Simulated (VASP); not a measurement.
# YN (I4/mmm) in VASP: single point with PBE

Aim: the single point of YN with PBE.

Everything below comes from runs of VASP 6.6.1. Logs are shortened: lines on timing, memory, paths and dates and some standing lists are left out, and cuts for length are marked.

## (1) The structure

The structure is tetragonal, space group I4/mmm (No. 139). Conventional cell: a = 3.415 Å, b = 3.415 Å, c = 4.948 Å, α = 90.00°, β = 90.00°, γ = 90.00°. N (site symmetry 4/mmm) has 6 Y at 2.41 to 2.47 Å as nearest neighbours. Around Y (site symmetry 4/mmm) lie 6 N at 2.41 to 2.47 Å.

The cell was built by a generator and needn't be a form met in nature.

## (2) Single point, PBE

Contents of INCAR:

```
SYSTEM = YN
ALGO = Normal ; EDIFF = 1E-6
ENCUT = 520 ; GGA = PE
ISIF = 2 ; ISMEAR = 0
LASPH = .TRUE. ; LCHARG = .FALSE.
LREAL = .FALSE. ; LWAVE = .FALSE.
NBANDS = 24 ; NELM = 80
PREC = Accurate ; SIGMA = 0.01
```

Contents of KPOINTS:

```
k-points
0
G
  8 8 6
  0 0 0
```

Contents of POSCAR:

```
YN
1.0
    3.4150000000      0.0000000000      0.0000000000
    0.0000000000      3.4150000000      0.0000000000
    0.0000000000      0.0000000000      4.9477666303
N Y
2 2
Direct
    0.0000000000      0.0000000000      0.0000000000
    0.5000000000      0.5000000000      0.5000000000
    0.5000000000      0.5000000000      0.0000000000
    0.0000000000      0.0000000000      0.5000000000
```

Potentials or basis: VASP PAW PBE potentials, release 64 (N, Y_sv).

Run with:

```
cat potpaw_PBE.64/N/POTCAR potpaw_PBE.64/Y_sv/POTCAR > POTCAR
mpirun -np 1 vasp_std > vasp.out
```

OUTCAR:

```text
SYSTEM = YN
   EDIFF = 1E-6
   ENCUT = 520
   GGA = PE
   ISIF = 2
   ISMEAR = 0
   LASPH = .TRUE.
   LREAL = .FALSE.
   NELM = 80
   PREC = Accurate

 ion  position               nearest neighbor table
   1  0.000  0.000  0.000-   3 2.41   3 2.41   3 2.41   3 2.41   4 2.47   4 2.47
   2  0.500  0.500  0.500-   4 2.41   4 2.41   4 2.41   4 2.41   3 2.47   3 2.47
   3  0.500  0.500  0.000-   1 2.41   1 2.41   1 2.41   1 2.41   2 2.47   2 2.47   4 3.46   4 3.46
                             4 3.46   4 3.46   4 3.46   4 3.46   4 3.46   4 3.46
   4  0.000  0.000  0.500-   2 2.41   2 2.41   2 2.41   2 2.41   1 2.47   1 2.47   3 3.46   3 3.46
                             3 3.46   3 3.46   3 3.46   3 3.46   3 3.46   3 3.46

  LATTYP: Found a simple tetragonal cell.
 ALAT       =     3.4150000000
 C/A-ratio  =     1.4488335667

  Lattice vectors:

 A1 = (   3.4150000000,   0.0000000000,   0.0000000000)
 A2 = (   0.0000000000,   3.4150000000,   0.0000000000)
 A3 = (   0.0000000000,   0.0000000000,   4.9477666303)

Analysis of symmetry for initial positions (statically):
=====================================================================
 Subroutine PRICEL returns following result:

  LATTYP: Found a body centered tetragonal cell.
 ALAT       =     3.4150000000
 C/A-ratio  =     1.4488335667

  Lattice vectors:

 A1 = (   1.7075000000,  -1.7075000000,  -2.4738833152)
 A2 = (  -1.7075000000,   1.7075000000,  -2.4738833151)
 A3 = (   1.7075000000,   1.7075000000,   2.4738833151)

   2 primitive cells build up your supercell.

 Routine SETGRP: Setting up the symmetry group for a
 simple tetragonal supercell.

 Subroutine GETGRP returns: Found 16 space group operations
 (whereof 16 operations were pure point group operations)
 out of a pool of 16 trial point group operations.

The static configuration has the point symmetry D_4h.

Analysis of symmetry for dynamics (positions and initial velocities):
=====================================================================
 Subroutine PRICEL returns following result:

  LATTYP: Found a body centered tetragonal cell.
 ALAT       =     3.4150000000
 C/A-ratio  =     1.4488335667

  Lattice vectors:

 A1 = (   1.7075000000,  -1.7075000000,  -2.4738833152)
 A2 = (  -1.7075000000,   1.7075000000,  -2.4738833151)
 A3 = (   1.7075000000,   1.7075000000,   2.4738833151)

   2 primitive cells build up your supercell.

 Routine SETGRP: Setting up the symmetry group for a
 simple tetragonal supercell.

 Subroutine GETGRP returns: Found 16 space group operations
 (whereof 16 operations were pure point group operations)
 out of a pool of 16 trial point group operations.

The dynamic configuration has the point symmetry D_4h.

 Subroutine INISYM returns: Found 16 space group operations
 (whereof 16 operations are pure point group operations),
 and found     2 'primitive' translations

----------------------------------------------------------------------------------------

                                     Primitive cell

  volume of cell :      28.8510

  direct lattice vectors                    reciprocal lattice vectors
     1.707500000 -1.707500000 -2.473883315     0.292825769  0.000000000 -0.202111392
    -1.707500000  1.707500000 -2.473883315    -0.000000000  0.292825769 -0.202111392
     1.707500000  1.707500000  2.473883315     0.292825769  0.292825769  0.000000000

  length of vectors
     3.457052380  3.457052380  3.457052380     0.355803240  0.355803240  0.414118173

  position of ions in fractional coordinates (direct lattice)
     0.000000000  0.000000000  0.000000000
     0.500000000  0.500000000  0.000000000

  ion indices of the primitive-cell ions
   primitive index   ion index
                 1           1
                 2           4

----------------------------------------------------------------------------------------

 KPOINTS: k-points

Automatic generation of k-mesh.
 Grid dimensions read from file:
 generate k-points for:    8    8    6

 Generating k-lattice:

  Cartesian coordinates                     Fractional coordinates (reciprocal lattice)
     0.036603221  0.000000000  0.000000000     0.125000000  0.000000000  0.000000000
     0.000000000  0.036603221  0.000000000     0.000000000  0.125000000  0.000000000
     0.000000000  0.000000000  0.033685232     0.000000000  0.000000000  0.166666667

  Length of vectors
     0.036603221  0.036603221  0.033685232

  Shift w.r.t. Gamma in fractional coordinates (k-lattice)
     0.000000000  0.000000000  0.000000000

 Subroutine IBZKPT returns following result:
 ===========================================

 Found     60 irreducible k-points:

 Following reciprocal coordinates:
            Coordinates               Weight
  0.000000  0.000000  0.000000      1.000000
  0.125000  0.000000  0.000000      4.000000
  0.250000  0.000000  0.000000      4.000000
  0.375000  0.000000  0.000000      4.000000
  0.500000  0.000000  0.000000      2.000000
  0.125000  0.125000  0.000000      4.000000
[... 16 lines left out ...]
  0.375000  0.125000  0.166667     16.000000
  0.500000  0.125000  0.166667      8.000000
 [... further k-points ...]
   k-points           NKPTS =     60   k-points in BZ     NKDIM =     60   number of bands    NBANDS=     24
   number of dos      NEDOS =    301   number of ions     NIONS =      4
   total plane-waves  NPLWV =  31360
   dimension x,y,z NGX =    28 NGY =   28 NGZ =   40
   dimension x,y,z NGXF=    56 NGYF=   56 NGZF=   80
   ions per type =               2   2
   NGX,Y,Z   is equivalent  to a cutoff of  13.63, 13.63, 13.44 a.u.
   NGXF,Y,Z  is equivalent  to a cutoff of  27.26, 27.26, 26.88 a.u.
 SYSTEM =  YN
   PREC   = accura    normal or accurate (medium, high low for compatibility)
   ISTART =      0    job   : 0-new  1-cont  2-samecut
   ICHARG =      2    charge: 1-file 2-atom 10-const
   ISPIN  =      1    spin polarized calculation?
   LNONCOLLINEAR =      F non collinear calculations
   LSORBIT =      F    spin-orbit coupling
   LASPH  =      T    aspherical Exc in radial PAW
   ENCUT  =  520.0 eV  38.22 Ry    6.18 a.u.   6.35  6.35  9.20*2*pi/ulx,y,z
   NELM   =     80;   NELMIN=  2; NELMDL= -5     # of ELM steps
   EDIFF  = 0.1E-05   stopping-criterion for ELM
   LREAL  =      F    real-space projection
   EDIFFG = 0.1E-04   stopping-criterion for IOM
   NSW    =      0    number of steps for IOM
   IBRION =     -1    ionic relax: 0-MD 1-quasi-New 2-CG
   NFREE  =      0    steps in history (QN), initial steepest desc. (CG)
   ISIF   =      2    stress and relaxation
   ISYM   =      2    0-nonsym 1-usesym 2-fastsym
   POTIM  = 0.5000    time-step for ionic-motion
   TEBEG  =    0.0;   TEEND  =   0.0 temperature during run
   PSTRESS=    0.0 pullay stress
   NELECT =      32.0000    total number of electrons
   NUPDOWN=      -1.0000    fix difference up-down
   EMIN   =  10.00;   EMAX   =-10.00  energy-range for DOS
   EFERMI =   0.00;   METHOD = LEGACY
   ISMEAR =     0;   SIGMA  =   0.01  broadening in eV -4-tet -1-fermi 0-gaus
   EFERMI_NEDOS =   21; number of points for ismear=-14 and -15
   IALGO  =     38    algorithm
   IMIX   =      4    mixing-type and parameters
     AMIX     =   0.40;   BMIX     =  1.00
     AMIX_MAG =   1.60;   BMIX_MAG =  1.00
  volume/ion in A,a.u.               =      14.43        97.35
  Fermi-wavevector in a.u.,A,eV,Ry     =   1.345018  2.541715 24.613922  1.809072
  Thomas-Fermi vector in A             =   2.472964
   LORBIT       =      0    0 simple, 1 ext, 2 COOP (PROOUT), +10 PAW based schemes
   GGA     = PE    functional components
   LHFCALC =     F    Hartree Fock is set to
   AEXX    =    0.0000 exact exchange contribution
   IVDW    =     0    specifies the selected vdW correction
   LEPSILON=     F    determine dielectric tensor
   LRPA    =     F    only Hartree local field effects (RPA)
 non-spin polarized calculation
 Gauss-broadening in eV      SIGMA  =   0.01
  energy-cutoff  :      520.00
  volume of cell :       57.70
 maximum number of plane-waves:      1586
 NGX is ok and might be reduce to    28
   NGX = 13   NGY = 13   NGZ = 19

 number of electron      31.9999999 magnetization

 Free energy of the ion-electron system (eV)
  ---------------------------------------------------
  ext. energy  EPLUGINS =         0.00000000
  ---------------------------------------------------
  free energy    TOTEN  =       -36.42382412 eV

  energy without entropy =      -36.42382412  energy(sigma->0) =      -36.42382412

 E-fermi :   4.3084     XC(G=0): -11.3056

 val. band max:        4.2658489593   @ k =   0.0000   0.0000   0.0000
 cond. band min:       4.3758843926   @ k =   0.5000   0.5000   0.0000
 fundamental gap:      0.1100354333
 Fermi energy:         4.3083501907

 k-point     1 :       0.0000    0.0000    0.0000
  band No.  band energies     occupation
      1     -36.5464      2.00000
      2     -36.3885      2.00000
      3     -17.0697      2.00000
      4     -16.4874      2.00000
      5     -16.4874      2.00000
      6     -16.1943      2.00000
[... 16 lines left out ...]
     23       9.5547      0.00000
     24      11.5514      0.00000

 k-point     2 :       0.1250    0.0000    0.0000
  band No.  band energies     occupation
      1     -36.5337      2.00000
      2     -36.3875      2.00000
      3     -17.0300      2.00000
      4     -16.5882      2.00000
      5     -16.4631      2.00000
      6     -16.3059      2.00000
[... 16 lines left out ...]
     23      10.2983      0.00000
     24      11.6459      0.00000

 k-point     3 :       0.2500    0.0000    0.0000
  band No.  band energies     occupation
      1     -36.5002      2.00000
      2     -36.3879      2.00000
      3     -16.9190      2.00000
      4     -16.8151      2.00000
      5     -16.6126      2.00000
      6     -16.3988      2.00000
[... 16 lines left out ...]
     23      11.3937      0.00000
     24      11.4370      0.00000

 k-point     4 :       0.3750    0.0000    0.0000
  band No.  band energies     occupation
      1     -36.4579      2.00000
      2     -36.3969      2.00000
      3     -17.0135      2.00000
      4     -16.9097      2.00000
      5     -16.7596      2.00000
      6     -16.4211      2.00000
[... 16 lines left out ...]
     23      10.5195      0.00000
     24      11.5343      0.00000

 k-point     5 :       0.5000    0.0000    0.0000
  band No.  band energies     occupation
      1     -36.4205      2.00000
      2     -36.4205      2.00000
      3     -17.0595      2.00000
      4     -17.0595      2.00000
      5     -16.5832      2.00000
      6     -16.5832      2.00000
[... 16 lines left out ...]
     23      10.9846      0.00000
     24      10.9846      0.00000

 k-point     6 :       0.1250    0.1250    0.0000
  band No.  band energies     occupation
      1     -36.5214      2.00000
      2     -36.3862      2.00000
      3     -16.9924      2.00000
      4     -16.5749      2.00000
      5     -16.5475      2.00000
      6     -16.3680      2.00000
[... 16 lines left out ...]
     23      10.8262      0.00000
     24      11.4949      0.00000
[... 379 lines left out ...]
 k-point    21 :       0.1250    0.1250    0.1667
  band No.  band energies     occupation
      1     -36.5123      2.00000
      2     -36.3952      2.00000
      3     -16.9948      2.00000
      4     -16.5522      2.00000
      5     -16.4980      2.00000
      6     -16.4895      2.00000
[... 16 lines left out ...]
     23      10.8127      0.00000
     24      11.6207      0.00000

 k-point    22 :       0.2500    0.1250    0.1667
  band No.  band energies     occupation
      1     -36.4823      2.00000
      2     -36.3923      2.00000
      3     -16.9884      2.00000
      4     -16.7295      2.00000
      5     -16.6663      2.00000
      6     -16.4515      2.00000
[... 16 lines left out ...]
     23      10.7366      0.00000
     24      11.8505      0.00000

 k-point    23 :       0.3750    0.1250    0.1667
  band No.  band energies     occupation
      1     -36.4451      2.00000
      2     -36.3963      2.00000
      3     -17.0898      2.00000
      4     -16.9904      2.00000
      5     -16.6228      2.00000
      6     -16.3760      2.00000
[... 16 lines left out ...]
     23      11.3031      0.00000
     24      11.9932      0.00000

 k-point    24 :       0.5000    0.1250    0.1667
  band No.  band energies     occupation
      1     -36.4138      2.00000
      2     -36.4138      2.00000
      3     -17.1241      2.00000
      4     -17.1241      2.00000
      5     -16.4932      2.00000
      6     -16.4932      2.00000
[... 16 lines left out ...]
     23      11.5129      0.00000
     24      11.5129      0.00000

 [... further k-points ...]

------------------------ aborting loop because EDIFF is reached ----------------------------------------

  FORCE on cell =-STRESS in cart. coord.  units (eV):
  Direction    XX          YY          ZZ          XY          YZ          ZX
  --------------------------------------------------------------------------------------
  -------------------------------------------------------------------------------------
  Total        2.1365877      2.1365877     -0.0735691      0.0000000      0.0000000     -0.0000000
  in kB       59.3254013     59.3254013     -2.0427506      0.0000000      0.0000000     -0.0000000
  external PRESSURE =      38.8693507 kB  Pullay stress =       0.0000000 kB

 VOLUME and BASIS-vectors are now :
 -----------------------------------------------------------------------------
  energy-cutoff  :      520.00
  volume of cell :       57.70
      direct lattice vectors                 reciprocal lattice vectors
     3.415000000  0.000000000  0.000000000     0.292825769  0.000000000  0.000000000
     0.000000000  3.415000000  0.000000000     0.000000000  0.292825769  0.000000000
     0.000000000  0.000000000  4.947766630     0.000000000  0.000000000  0.202111392

 POSITION                                       TOTAL-FORCE (eV/Angst)
 -----------------------------------------------------------------------------------
      0.00000      0.00000      0.00000         0.000000      0.000000     -0.000000
      1.70750      1.70750      2.47388         0.000000      0.000000      0.000000
      1.70750      1.70750      0.00000        -0.000000     -0.000000     -0.000000
      0.00000      0.00000      2.47388         0.000000      0.000000     -0.000000
 -----------------------------------------------------------------------------------
    total drift:                                0.000000      0.000000      0.000000

  FREE ENERGIE OF THE ION-ELECTRON SYSTEM (eV)
  ---------------------------------------------------
  free  energy   TOTEN  =       -36.4238241157 eV

  energy  without entropy=      -36.4238241157  energy(sigma->0) =      -36.42382412
```

It took 34 s on 1 thread of Intel Xeon 6975P-C (Granite Rapids), shared host; peak memory 0.23 GiB.

What came out:

- Free energy: -36.4238 eV
- Pressure: 3.9 GPa
- Band gap on the k mesh: 0.11 eV

Levels at points of the mesh, in eV from the valence-band top:
| k point | band 12 | band 13 | band 14 | band 15 | band 16 | band 17 | band 18 | band 19 | band 20 | band 21 |
| --- | --- | --- | --- | --- | --- | --- | --- | --- | --- | --- |
| (0.00, 0.00, 0.00) | -0.36 | -0.36 | -0.11 | 0.00 | 0.00 | 0.18 | 2.98 | 3.20 | 3.20 | 4.09 |
| (0.50, 0.00, 0.00) | -3.35 | -2.12 | -2.12 | -1.64 | -1.64 | 4.51 | 4.51 | 5.31 | 5.31 | 5.70 |
| (0.50, 0.50, 0.00) | -1.43 | -0.50 | -0.50 | -0.38 | -0.38 | 0.11 | 0.11 | 6.79 | 6.79 | 7.44 |
| (0.00, 0.00, 0.50) | -2.66 | -0.45 | -0.45 | -0.45 | -0.45 | 1.28 | 1.28 | 5.83 | 5.83 | 5.85 |
| (0.50, 0.00, 0.50) | -4.15 | -2.33 | -2.33 | -2.31 | -2.31 | 5.73 | 5.73 | 6.36 | 6.36 | 6.48 |
| (0.50, 0.50, 0.50) | -2.15 | -1.47 | -1.47 | -1.47 | -1.47 | 3.82 | 3.82 | 3.82 | 3.82 | 7.58 |

A k mesh can miss the band edges. As with any semilocal functional, this PBE gap is likely too small.
